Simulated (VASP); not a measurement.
Method: PBE GGA, VASP's PBE PAW potentials (set 64) (plane waves; VASP).

A VASP calculation is set up with these files.

File KPOINTS:
```
Automatic mesh
0
gamma
5 6 1
```

**INCAR**
```
! general
SYSTEM  = Nb16
PREC    = Normal
ENCUT   = 400
LREAL   = .FALSE.
LASPH   = .TRUE.

! electronic loop
EDIFF   = 1E-5
NELM    = 100
NELMIN  = 4
ALGO    = Normal
LMAXMIX = 4

! smearing
ISMEAR  = 1
SIGMA   = 0.1

! functional
GGA     = PE

! ions
IBRION  = 2
NSW     = 120
ISIF    = 2
EDIFFG  = -0.03

! output
LWAVE   = .TRUE.
LCHARG  = .FALSE.

! other
LDIPOL  = .TRUE.
IDIPOL  = 3
DIPOL   = 0.5 0.5 0.5
```

### POSCAR
```
Nb16
1.0
  6.6172211722   0.0000000000   0.0000000000
  3.3086105861   4.6790822083   0.0000000000
  0.0000000000   0.0000000000  21.0551525704
Nb
16
Cart
  6.6172211722   2.3395411041   7.0613839632
  3.3086105861   2.3395411041   7.0613839632
  4.9629158791   0.0000000000   7.0613839632
  1.6543052930   0.0000000000   7.0613839632
  0.0000000000   0.0000000000   9.3141032559
  3.3086105861   0.0000000000   9.3141032559
  1.6543052930   2.3395411041   9.3141032559
  4.9629158791   2.3395411041   9.3141032559
  6.6172211722   2.3395411041  11.7410493145
  3.3086105861   2.3395411041  11.7410493145
  4.9629158791   0.0000000000  11.7410493145
  1.6543052930   0.0000000000  11.7410493145
  0.0000000000   0.0000000000  13.9937686072
  3.3086105861   0.0000000000  13.9937686072
  1.6543052930   2.3395411041  13.9937686072
  4.9629158791   2.3395411041  13.9937686072
```

POTCAR, in this order: Nb_sv (PBE.64 set). Program: vasp_std.

The run wrote:

**OSZICAR**
```
       N       E                     dE             d eps       ncg     rms          rms(c)
DAV:   1     0.218204914403E+04    0.21820E+04   -0.10618E+05  5040   0.132E+03
DAV:   2     0.628631598704E+02   -0.21192E+04   -0.20633E+04  4796   0.553E+02
DAV:   3    -0.143165124899E+03   -0.20603E+03   -0.19940E+03  6152   0.109E+02
DAV:   4    -0.167727606991E+03   -0.24562E+02   -0.24128E+02  7392   0.356E+01
DAV:   5    -0.170298690939E+03   -0.25711E+01   -0.25518E+01  6016   0.932E+00    0.295E+01
DAV:   6    -0.183302873411E+03   -0.13004E+02   -0.16903E+02  5872   0.414E+01    0.254E+01
DAV:   7    -0.160009073720E+03    0.23294E+02   -0.16113E+02  6280   0.300E+01    0.112E+01
DAV:   8    -0.155248526020E+03    0.47605E+01   -0.35592E+01  5672   0.125E+01    0.521E+00
DAV:   9    -0.155376476684E+03   -0.12795E+00   -0.48456E+00  6056   0.503E+00    0.436E+00
DAV:  10    -0.155402936906E+03   -0.26460E-01   -0.25607E-01  5888   0.160E+00    0.416E+00
DAV:  11    -0.155409679602E+03   -0.67427E-02   -0.81206E-02  5608   0.140E+00    0.189E+00
DAV:  12    -0.155392738456E+03    0.16941E-01   -0.14006E-01  5632   0.167E+00    0.136E+00
DAV:  13    -0.155393292289E+03   -0.55383E-03   -0.15707E-02  6728   0.404E-01    0.927E-01
DAV:  14    -0.155393594857E+03   -0.30257E-03   -0.96541E-03  5144   0.462E-01    0.143E-01
DAV:  15    -0.155393579735E+03    0.15122E-04   -0.47753E-03  6816   0.233E-01    0.526E-01
DAV:  16    -0.155393082568E+03    0.49717E-03   -0.12009E-03  5816   0.151E-01    0.289E-01
DAV:  17    -0.155392934971E+03    0.14760E-03   -0.12547E-03  5736   0.157E-01    0.427E-02
DAV:  18    -0.155392955679E+03   -0.20708E-04   -0.21570E-04  5728   0.504E-02    0.577E-02
DAV:  19    -0.155393098480E+03   -0.14280E-03   -0.75619E-05  4616   0.350E-02    0.383E-02
DAV:  20    -0.155393274661E+03   -0.17618E-03   -0.83339E-05  4248   0.339E-02    0.147E-02
DAV:  21    -0.155393419144E+03   -0.14448E-03   -0.15410E-05  3120   0.184E-02    0.193E-02
DAV:  22    -0.155393552332E+03   -0.13319E-03   -0.96944E-06  2984   0.154E-02    0.127E-02
DAV:  23    -0.155393600611E+03   -0.48279E-04   -0.89400E-06  2928   0.140E-02    0.110E-02
DAV:  24    -0.155393614606E+03   -0.13995E-04   -0.34220E-06  2616   0.976E-03    0.144E-02
DAV:  25    -0.155393625471E+03   -0.10866E-04   -0.22048E-06  2768   0.589E-03    0.949E-03
DAV:  26    -0.155393627662E+03   -0.21910E-05   -0.10279E-06  2560   0.505E-03
   1 F= -.15539363E+03 E0= -.15539556E+03  d E =-.155394E+03
       N       E                     dE             d eps       ncg     rms          rms(c)
DAV:   1    -0.155390483058E+03    0.31424E-02   -0.32704E+00  3980   0.765E+00    0.290E-01
DAV:   2    -0.155408460410E+03   -0.17977E-01   -0.16689E-01  4272   0.194E+00    0.287E-01
DAV:   3    -0.155407411595E+03    0.10488E-02   -0.19405E-02  5772   0.665E-01    0.178E-01
DAV:   4    -0.155406877977E+03    0.53362E-03   -0.26728E-03  6976   0.233E-01    0.128E-01
DAV:   5    -0.155406804213E+03    0.73764E-04   -0.65899E-04  6892   0.136E-01    0.347E-02
DAV:   6    -0.155406820892E+03   -0.16679E-04   -0.14588E-04  6160   0.439E-02    0.177E-02
DAV:   7    -0.155406821053E+03   -0.16059E-06   -0.34934E-05  3456   0.337E-02
   2 F= -.15540682E+03 E0= -.15540842E+03  d E =-.131934E-01
       N       E                     dE             d eps       ncg     rms          rms(c)
DAV:   1    -0.155284547554E+03    0.12227E+00   -0.29470E+01  3984   0.230E+01    0.990E-01
DAV:   2    -0.155446173115E+03   -0.16163E+00   -0.15276E+00  4276   0.587E+00    0.839E-01
DAV:   3    -0.155442962104E+03    0.32110E-02   -0.19292E-01  5804   0.200E+00    0.580E-01
DAV:   4    -0.155434756177E+03    0.82059E-02   -0.29054E-02  6868   0.807E-01    0.391E-01
DAV:   5    -0.155434266887E+03    0.48929E-03   -0.80203E-03  6788   0.449E-01    0.105E-01
DAV:   6    -0.155434317297E+03   -0.50410E-04   -0.15632E-03  6568   0.145E-01    0.522E-02
DAV:   7    -0.155434310641E+03    0.66563E-05   -0.34624E-04  6620   0.945E-02    0.236E-02
DAV:   8    -0.155434331941E+03   -0.21300E-04   -0.36665E-05  3904   0.237E-02    0.152E-02
DAV:   9    -0.155434338417E+03   -0.64766E-05   -0.11136E-05  2704   0.261E-02
   3 F= -.15543434E+03 E0= -.15543600E+03  d E =-.407108E-01
       N       E                     dE             d eps       ncg     rms          rms(c)
DAV:   1    -0.154793457189E+03    0.64087E+00   -0.11824E+02  3992   0.462E+01    0.224E+00
DAV:   2    -0.155436257877E+03   -0.64280E+00   -0.63873E+00  4280   0.118E+01    0.148E+00
DAV:   3    -0.155474879881E+03   -0.38622E-01   -0.88031E-01  5828   0.374E+00    0.125E+00
DAV:   4    -0.155426632256E+03    0.48248E-01   -0.14914E-01  6960   0.185E+00    0.819E-01
DAV:   5    -0.155425174054E+03    0.14582E-02   -0.43165E-02  6756   0.993E-01    0.226E-01
DAV:   6    -0.155425064879E+03    0.10918E-03   -0.75950E-03  6388   0.330E-01    0.110E-01
DAV:   7    -0.155424951026E+03    0.11385E-03   -0.17912E-03  6896   0.205E-01    0.468E-02
DAV:   8    -0.155425029434E+03   -0.78408E-04   -0.23408E-04  5704   0.516E-02    0.371E-02
DAV:   9    -0.155425025640E+03    0.37941E-05   -0.13489E-04  5560   0.661E-02    0.627E-03
DAV:  10    -0.155425033340E+03   -0.76998E-05   -0.15061E-05  2768   0.184E-02
   4 F= -.15542503E+03 E0= -.15542803E+03  d E =-.314057E-01
       N       E                     dE             d eps       ncg     rms          rms(c)
DAV:   1    -0.155216517547E+03    0.20851E+00   -0.43629E+01  3984   0.280E+01    0.105E+00
DAV:   2    -0.155454915756E+03   -0.23840E+00   -0.22976E+00  4216   0.697E+00    0.983E-01
DAV:   3    -0.155450607880E+03    0.43079E-02   -0.25048E-01  5876   0.231E+00    0.728E-01
DAV:   4    -0.155443273947E+03    0.73339E-02   -0.35305E-02  7112   0.833E-01    0.569E-01
DAV:   5    -0.155442056322E+03    0.12176E-02   -0.73697E-03  6920   0.438E-01    0.220E-01
DAV:   6    -0.155442222348E+03   -0.16603E-03   -0.21883E-03  6520   0.220E-01    0.832E-02
DAV:   7    -0.155442193382E+03    0.28966E-04   -0.10929E-03  6480   0.140E-01    0.281E-02
DAV:   8    -0.155442206704E+03   -0.13323E-04   -0.11301E-04  5328   0.450E-02    0.250E-02
DAV:   9    -0.155442212768E+03   -0.60641E-05   -0.19065E-05  2864   0.251E-02
   5 F= -.15544221E+03 E0= -.15544461E+03  d E =-.485851E-01
       N       E                     dE             d eps       ncg     rms          rms(c)
DAV:   1    -0.155389731900E+03    0.52475E-01   -0.10959E+01  4152   0.136E+01    0.595E-01
DAV:   2    -0.155450519810E+03   -0.60788E-01   -0.61838E-01  4460   0.322E+00    0.312E-01
DAV:   3    -0.155452495797E+03   -0.19760E-02   -0.36743E-02  6456   0.629E-01    0.237E-01
DAV:   4    -0.155452301603E+03    0.19419E-03   -0.73389E-03  6556   0.388E-01    0.204E-01
DAV:   5    -0.155451650171E+03    0.65143E-03   -0.23071E-03  5576   0.253E-01    0.610E-02
DAV:   6    -0.155451681860E+03   -0.31689E-04   -0.77981E-04  6528   0.765E-02    0.305E-02
DAV:   7    -0.155451678546E+03    0.33135E-05   -0.73010E-05  4956   0.404E-02
   6 F= -.15545168E+03 E0= -.15545359E+03  d E =-.946578E-02
```

File OUTCAR:
```
------------------------ aborting loop because EDIFF is reached ----------------------------------------
  FORCE on cell =-STRESS in cart. coord.  units (eV):
  Direction    XX          YY          ZZ          XY          YZ          ZX
  --------------------------------------------------------------------------------------
  Total       -8.4018431    -12.5782835     -1.7964654      0.0000000      0.0000000      0.0000000
  in kB      -20.6485914    -30.9127216     -4.4150408      0.0000000      0.0000000      0.0000000
  external PRESSURE =     -18.6587846 kB  Pullay stress =       0.0000000 kB
  volume of cell :      651.92
      direct lattice vectors                 reciprocal lattice vectors
     6.617221172  0.000000000  0.000000000     0.151120837 -0.106858563  0.000000000
     3.308610586  4.679082208  0.000000000     0.000000000  0.213717126  0.000000000
     0.000000000  0.000000000 21.055152570     0.000000000  0.000000000  0.047494313
 POSITION                                       TOTAL-FORCE (eV/Angst)
 -----------------------------------------------------------------------------------
      6.61722      2.33954      7.12332        -0.000000     -0.000000      0.008123
      3.30861      2.33954      7.12332        -0.000000     -0.000000      0.008123
      4.96292      0.00000      7.12332         0.000000      0.000000      0.008123
      1.65431      0.00000      7.12332         0.000000     -0.000000      0.008123
      0.00000      0.00000      9.34814        -0.000000      0.000000     -0.006784
      3.30861      0.00000      9.34814         0.000000     -0.000000     -0.006784
      8.27153      2.33954      9.34814         0.000000     -0.000000     -0.006784
      4.96292      2.33954      9.34814        -0.000000      0.000000     -0.006784
      6.61722      2.33954     11.70701        -0.000000      0.000000      0.006784
      3.30861      2.33954     11.70701         0.000000      0.000000      0.006784
      4.96292      0.00000     11.70701         0.000000     -0.000000      0.006784
      4.96292      4.67908     11.70701        -0.000000     -0.000000      0.006784
      0.00000      0.00000     13.93183        -0.000000      0.000000     -0.008123
      6.61722      4.67908     13.93183        -0.000000      0.000000     -0.008123
      1.65431      2.33954     13.93183        -0.000000     -0.000000     -0.008123
      4.96292      2.33954     13.93183         0.000000      0.000000     -0.008123
 -----------------------------------------------------------------------------------
    total drift:                                0.000000      0.000000     -0.000000
  FREE ENERGIE OF THE ION-ELECTRON SYSTEM (eV)
  ---------------------------------------------------
  free  energy   TOTEN  =      -155.4516785463 eV

  energy  without entropy=     -155.4574099282  energy(sigma->0) =     -155.45358901

 reached required accuracy - stopping structural energy minimisation
```
(Selected blocks of OUTCAR.)

CONTCAR:
```
Nb16
   1.00000000000000
     6.6172211721999998    0.0000000000000000    0.0000000000000000
     3.3086105860999999    4.6790822082999997    0.0000000000000000
     0.0000000000000000    0.0000000000000000   21.0551525704000007
  Nb
    16
Direct
     0.7500000000000000    0.5000000000000000    0.3383174119704915
     0.2500000000000000    0.5000000000000000    0.3383174119704915
     0.7500000000000000    0.0000000000000000    0.3383174119704915
     0.2500000000000000    0.0000000000000000    0.3383174119704915
     0.0000000000000000    0.0000000000000000    0.4439834313414712
     0.5000000000000000    0.0000000000000000    0.4439834313414712
     1.0000000000000000    0.5000000000000000    0.4439834313414712
     0.5000000000000000    0.5000000000000000    0.4439834313414712
     0.7500000000000000    0.5000000000000000    0.5560165686585290
     0.2500000000000000    0.5000000000000000    0.5560165686585290
     0.7500000000000000    0.0000000000000000    0.5560165686585290
     0.2500000000000000    1.0000000000000000    0.5560165686585290
     0.0000000000000000    0.0000000000000000    0.6616825880295086
     0.5000000000000000    1.0000000000000000    0.6616825880295086
     0.0000000000000000    0.5000000000000000    0.6616825880295086
     0.5000000000000000    0.5000000000000000    0.6616825880295086
```

The cell is a thin slab with vacuum, built from Nb (bcc): (110) face.
